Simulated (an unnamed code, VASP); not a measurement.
# Cross-check of Te2Pt between VASP and the unnamed code, part 2 of 2

Wanted: the spread between two codes on one cell, functional and k mesh. The cell is taken from a series of runs on this material, whose earlier steps may have relaxed, scaled, displaced or heated it; both programs get it as it stands.

VASP 6.6.1 and the unnamed code.

So far: The structure; VASP: zone-centre phonons, PBE.

### 3. The unnamed code: zone-centre phonons, PBE

Level of this step: the unnamed code beside VASP: Kohn-Sham DFT, plane waves, PBE (unnamed code).

The unnamed code runs on its PAW soft_1 files.

The same cell, functional, mesh and smearing now go to the unnamed code, which takes its cutoff from its data sets.

File input.yaml:

```yaml
crystal:
  lattice:
    - [3.9035773718, 0.0, 0.0]
    - [-1.9517886859, 3.4482091131, 0.0]
    - [0.0, 0.0, 31.0]
  atoms:
    - { symbol: Pt, position: [0.335952367, 0.6719047339, 0.3225806452] }
    - { symbol: Te, position: [0.6653571498, 0.3307142997, 0.3717960146] }
    - { symbol: Te, position: [0.6653571498, 0.3307142997, 0.2733652758] }
  periodic: [true, true, false]
kpoints:
  mp_grid: { grid: [12, 12, 1] }
hamiltonian:
  xc: pbe
  pseudopotentials: { kind: paw, paw: { folder: soft_1 } }
scf:
  occupations: { method: methfessel_paxton, width: 0.2 }
output:
  eigenvalues: true
phonons:
  method: dfpt
```

Run with:

```sh
$ dft run input.yaml --threads 4 --pin off --max-ram 16384MiB --backend cpu --events-out ev --progress --plain --runs-dir out
```

Numbers of over 12 decimals in the logs are rounded to 6 here.

The log of the run:

```text
Warning: crystal.symmetry: narrowed to the stabiliser of the run's FFT grids — unitary ops 4 → 2. A phonons.method: dfpt run fills in the rows of the dynamical matrix that it does not solve by its symmetry operations, which is exact only for operations that map its FFT grids onto themselves: filled in by any other, the frequencies could depend on the order in which like atoms are typed, or, by more than the grids' own error, on where the crystal sits among the grids' points. Excluded: 2 operations. The run can therefore solve more perturbations, solve them on more k-points, or both, and cost more. [rest of the remark cut]
Engine: dft, aarch64-unknown-linux-gnu
Pseudopotentials: kind: paw
Pseudopotential: Pt, paw, valence charge 18, recommended cutoff 420 eV (normal), soft_1/Pt.paw
Pseudopotential: Te, paw, valence charge 16, recommended cutoff 420 eV (normal), soft_1/Te.paw
Functional definition: PBE
  parameter kappa = 0.804
  parameter beta = 0.066725
  exchange = pbe_x(kappa = kappa, mu = beta*pi^2/3)
  correlation = pbe_c(beta = beta)
Crystal: 3 atoms, lattice volume = 417.271 Å³
Basis set: ecut = 420 eV, 8231 PW (Γ), exchange–correlation on 54×54×432 points (8 copies of the dense FFT grid, shifted against one another)
Bands: 30, of which v1, the nominal top of the filled ones, is band 25 counted from 1 (24 counted from 0)
Symmetry: 4 space group operations
k-points: 43 of 144 (irreducible under 2 space group operations, time reversal used)
Non-local potential: Pt, projectors of the file, l = 0: 3, l = 1: 2, l = 2: 2, l = 3: 1
Non-local potential: Te, projectors of the file, l = 0: 2, l = 1: 2, l = 2: 2, l = 3: 1
PAW form: soft (Blöchl's): semilocal exchange-correlation on the pseudo side does not see the compensation charge
PAW one-centre angular grid: Pt, 590 points (default); XC on 64 Gauss nodes
PAW one-centre angular grid: Te, 590 points (default); XC on 64 Gauss nodes
Initial density: superposition of atomic densities (neutral atoms: chi_scale 0, normalization atom)
Initial wavefunctions: pseudopotential atomic-orbital guess
Functional: x = pbe(κ = 0.804, μ = 0.219515), c = pbe(β = 0.066725)
iter 1 solved again at ethr=2.48e-3 eV; its pass at ethr=3.10e-3 eV (dr2=1.24e0 eV) is discarded
SCF iter   1: F=—  HF=-26485.288904 eV  |F-HF|=—  |Δ(HF+E_count)|=         —  Δρ=1.90e-2  dr2=1.25e0  ethr=2.48e-3  ⟨swp⟩=1.6  Hψ=10528  notcnv=0
preconditioner: auto → LDOS  [metal: Δε(μ)=0.008 eV  Ē_g=7.980 eV  σ=0.200 eV  W_gap=0.04  n_scr=48 (ndim 8)  ℏωp=8.5 eV  f_vac=0.767  D(μ)=2.48/eV (n_scr^D=10)  β→1.0]
SCF iter   2: F=—  HF=-26485.071290 eV  |F-HF|=—  |Δ(HF+E_count)|=   2.18e-1  S|Δr|=    0.00e0  Δρ=7.77e-3  dr2=2.37e-1  ethr=2.48e-3  ⟨swp⟩=3.7  Hψ=3218  notcnv=0
SCF iter   3: F=—  HF=-26485.005690 eV  |F-HF|=—  |Δ(HF+E_count)|=   6.56e-2  S|Δr|=    0.00e0  Δρ=2.06e-3  dr2=2.52e-2  ethr=4.74e-4  ⟨swp⟩=3.0  Hψ=3358  notcnv=0  defer=2
SCF iter   4: F=—  HF=-26484.999549 eV  |F-HF|=—  |Δ(HF+E_count)|=   6.14e-3  S|Δr|=    0.00e0  Δρ=5.08e-4  dr2=1.28e-3  ethr=5.04e-5  ⟨swp⟩=3.0  Hψ=2660  notcnv=0  defer=2
SCF iter   5: F=—  HF=-26484.999468 eV  |F-HF|=—  |Δ(HF+E_count)|=   8.09e-5  S|Δr|=    0.00e0  Δρ=1.18e-4  dr2=1.70e-4  ethr=2.56e-6  ⟨swp⟩=2.9  Hψ=2668  notcnv=0  defer=2
SCF iter   6: F=—  HF=-26484.999513 eV  |F-HF|=—  |Δ(HF+E_count)|=   4.52e-5  S|Δr|=    0.00e0  Δρ=3.49e-5  dr2=1.34e-5  ethr=3.41e-7  ⟨swp⟩=3.1  Hψ=2186  notcnv=0  defer=2
SCF iter   7: F=—  HF=-26484.999505 eV  |F-HF|=—  |Δ(HF+E_count)|=   8.35e-6  S|Δr|=    0.00e0  Δρ=1.37e-5  dr2=2.47e-6  ethr=2.68e-8  ⟨swp⟩=3.4  Hψ=2789  notcnv=0  defer=2
SCF iter   8: F=—  HF=-26484.999615 eV  |F-HF|=—  |Δ(HF+E_count)|=   1.10e-4  S|Δr|=    0.00e0  Δρ=3.90e-6  dr2=1.45e-7  ethr=4.94e-9  ⟨swp⟩=3.9  Hψ=2835  notcnv=0  defer=2
SCF iter   9: F=—  HF=-26484.999615 eV  |F-HF|=—  |Δ(HF+E_count)|=   1.19e-7  S|Δr|=    0.00e0  Δρ=9.95e-7  dr2=4.21e-9  ethr=2.89e-10  ⟨swp⟩=3.7  Hψ=2735  notcnv=0  defer=2
SCF iter  10: F=—  HF=-26484.999615 eV  |F-HF|=—  |Δ(HF+E_count)|=   1.73e-8  S|Δr|=    0.00e0  Δρ=2.93e-7  dr2=4.49e-10  ethr=8.42e-12  ⟨swp⟩=3.1  Hψ=2890  notcnv=0  defer=2
SCF iter  11: F=—  HF=-26484.999615 eV  |F-HF|=—  |Δ(HF+E_count)|=   2.18e-9  S|Δr|=    0.00e0  Δρ=8.82e-8  dr2=4.91e-11  ethr=1.00e-12  ⟨swp⟩=3.5  Hψ=2902  notcnv=0  defer=2
SCF iter  12: F=—  HF=-26484.999615 eV  |F-HF|=—  |Δ(HF+E_count)|=  9.60e-10  S|Δr|=    0.00e0  Δρ=3.68e-8  dr2=1.02e-11  ethr=1.00e-12  ⟨swp⟩=15.9  Hψ=9929  notcnv=0
SCF iter  13: F=-26484.999615 eV  HF=-26484.999615 eV  |F-HF|=3.64e-12  |Δ(HF+E_count)|=  2.76e-10  S|Δr|=    0.00e0  Δρ=1.49e-8  dr2=1.27e-12  ethr=1.00e-12  ⟨swp⟩=8.1  Hψ=6997  notcnv=0
SCF 1 converged in 13 iterations: F = -26484.999615 eV  dr2 = 1.27e-12
  greatest PAW one-centre occupation: 1.000 electrons in one spin orbital (limit 2), on the Pt atom at site 0 (counted from 0), in its partial waves of l = 0
DFPT response loops at Γ: preconditioner auto → none (partly filled bands, converged f_vac=0.769); β = 0.50; Broyden in place of MSR1
SCF converged after 13 iterations
Stability not checked: this state was not tested for a lower state beside it, because cold or Methfessel-Paxton smearing, or corrected tetrahedra, fill the levels in a way that the test cannot read (fill_not_monotonic; see scf.lower_state_search)
Free energy (F): -26484.999615 eV
Harris-Foulkes:  -26484.999615 eV  (|F-HF|=3.64e-12)
Internal energy: -26484.993195 eV  (E = F + TS)
E sigma→0 (E₀):  -26484.998010 eV
Entropy (-TS):   -0.006420 eV (-2.140 meV/atom)
Fermi energy:    -4.021773 eV
--- Per-component energies (eV) ---
  E_band       = -1584.126089
  E_kinetic    = 940.438678
  E_local      = -110054.486988  (includes V_loc(G=0)·N_el)
  E_nonlocal   = 333.788566
  E_hartree    = 54388.131884
  E_xc         = -476.444046
  E_vxc        = -473.974163  (∫ρ·V_xc dr)
  E_paw        = -18824.533728  (= ΣΔE_a)
  E_vpaw       = -1106.157275  (= ΣTr[D̂ρ^β])
  E_aug_tail   = 0.001271  (compensation charges beyond the density's cutoff)
  E_ewald      = 47208.111169
  E_smearing   = -0.006420  (= −TS)
  E_closure    = -0.000000  (closes the sum)
  Σ components = -26484.999615   (vs F -26484.999615, Δ=0.00e0)
--- Band table (eV; the first three rows and the last of 43) ---
  k-point 0: bands = [... 21 lower, -6.6847, -5.1643, -3.3987, -3.2443, -3.2415, -3.2059, -1.7323 (-1.7323°), -0.5180, ... 1 higher]
  k-point 1: bands = [... 21 lower, -6.7476, -5.0932, -3.8753, -3.5673, -3.3955, -3.2066, -1.2675 (-1.2675°), -0.4310, ... 1 higher]
  k-point 2: bands = [... 21 lower, -6.9418, -5.0761, -4.6319, -4.0488, -3.8660, -3.1105, -0.6679 (-0.6680°), -0.2307, ... 1 higher]
  k-point 42: bands = [... 21 lower, -7.5306, -6.7486, -6.5655, -5.4383, -3.8660, -2.8112, -0.9007, 0.6419, ... 1 higher]
  ° read free of the cell's end (the report's vacuum.weakly_bound_levels)
--- Phonons (Γ-DFPT): 9 representative perturbations + reference, on 43 of 144 k-points (Σ response iterations 42) ---
  ASR residual: 7.987e-5 → 0.000e0 eV/Å²; symmetrization residual: 2.445e-5 eV/Å²
  The last average, over the group as it would stand without the narrowing to the FFT grids, took up to 9.144e-6 eV/Å² of the zone centre's force constants
  ASR residual per site (eV/Å²): 7.99e-5 3.91e-5 3.62e-5
  Γ frequencies (cm⁻¹): 0.00 0.00 0.00 86.88 87.37 109.68 111.01 115.21 152.84
  non-analytic LO–TO correction: not included (Born effective charges unavailable; polar crystals: no LO–TO splitting at Γ)
```

Wall time 3.6 min (4 threads of Arm Neoverse V1, shared host); peak memory 2 GiB.

The column dr2 measures how far the density is from self-consistency, as an energy; F and HF (Harris–Foulkes) agree once it is small.

### 4. Comparison

Known differences besides the potentials themselves: the unnamed code cuts the interaction across the vacuum, VASP repeats the sheet without a dipole correction; the data sets hold 50 valence electrons in the unnamed code (on its PAW soft_1 files) and 22 in VASP; the cutoff is 420 eV in the unnamed code and 500 eV in VASP. Total energies have different zeros and are not compared.

Both answers:

| quantity | unnamed code | VASP | difference |
| --- | --- | --- | --- |
| optical mode 1 (cm⁻¹) | 86.9 | 86.8 | +0.07 % |
| optical mode 2 (cm⁻¹) | 87.4 | 87.3 | +0.08 % |
| optical mode 3 (cm⁻¹) | 109.7 | 109.9 | -0.21 % |
| optical mode 4 (cm⁻¹) | 111.0 | 111.2 | -0.18 % |
| optical mode 5 (cm⁻¹) | 115.2 | 114.9 | +0.26 % |
| optical mode 6 (cm⁻¹) | 152.8 | 153.6 | -0.50 % |

Modes are paired by rising frequency, not by their patterns, so a pair may set unlike modes beside each other; they are those without the splitting of longitudinal modes. Where the cell holds vacuum, a pressure given here is an average over it and none of the material.

### 5. Results

```yaml
r_m_s_difference_of_the_optical_zone_centre_modes_each_program_s_sorted_by_frequency_zone_centre_phonons_pbe: 0.36 cm⁻¹
difference_in_optical_mode_6_zone_centre_phonons_pbe: -0.5 %
```

What this shows: The r.m.s. difference of the optical zone-centre modes, each program's sorted by frequency is 0.36 cm⁻¹ (zone-centre phonons, PBE). The data sets hold unlike numbers of valence electrons (50 in the unnamed code and 22 in VASP), so part of the differences may come from the potentials. Among the rows given in per cent, the largest difference of the zone-centre phonons, PBE pair is in optical mode 6, -0.5 %. How closely two codes agree says nothing of how well the functional describes the real material.

[Lines on the potential files, build, host, timing and source positions are cut from VASP's logs without a mark.]

[Logs are printed without paths, hosts, clocks, repeated set-up lines and the standing remarks that a program may print on its own settings, such as how far it seeks lower states.]

[Hosts, paths, dates, database ids (printed as entryN), source tags and the programs' standing remarks are cut or masked in the printed files.]

[VASP runs that did not converge can be left out without a line of their own.]
